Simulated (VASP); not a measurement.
Here is the system, in a cell already compressed to about 5 GPa:

```xyz
6
Lattice="1.5468 -2.6791 0.0000 1.5468 2.6791 0.0000 0.0000 0.0000 11.5670" Properties=species:S:1:pos:R:3 pbc="T T T"
W      1.5468     0.8930     2.8917
W      1.5468    -0.8930     8.6752
S      1.5468     0.8930    10.2435
S      1.5468    -0.8930     4.4601
S      1.5468    -0.8930     1.3234
S      1.5468     0.8930     7.1069
```

All values below come from LDA (Ceperley-Alder, Perdew-Zunger), VASP's LDA PAW potentials (set 64) (plane waves; VASP). Numerical set-up: 500 eV cut-off, 8×8×2 Γ-centred mesh, Gaussian smearing of 0.050 eV, potentials W_sv S.

Energy and stress use the plane-wave basis of the starting cell.

### Question
The ions, cell shape and volume at an external pressure of 10.0 GPa are relaxed. Which structure does the run end with?

### Answer

```xyz
6
Lattice="1.5308 -2.6514 0.0000 1.5308 2.6514 0.0000 0.0000 0.0000 11.3020" Properties=species:S:1:pos:R:3 pbc="T T T"
W      1.5308     0.8838     2.8255
W      1.5308    -0.8838     8.4765
S      1.5308     0.8838    10.0494
S      1.5308    -0.8838     4.3984
S      1.5308    -0.8838     1.2526
S      1.5308     0.8838     6.9036
```
Space group P6_3/mmc (194), at a tolerance of 0.03 Å.

### Question
How do energy and volume change from the first to the last step?

### Answer
The energy (σ→0) changes by +31.7 meV/atom and the volume by -4.3 %, in 9 ionic steps.

The compound is WS2 in the 2H layered structure. This run relaxes it under an external pressure of 10 GPa. Symmetry was kept, so distortions that lower it aren't found.
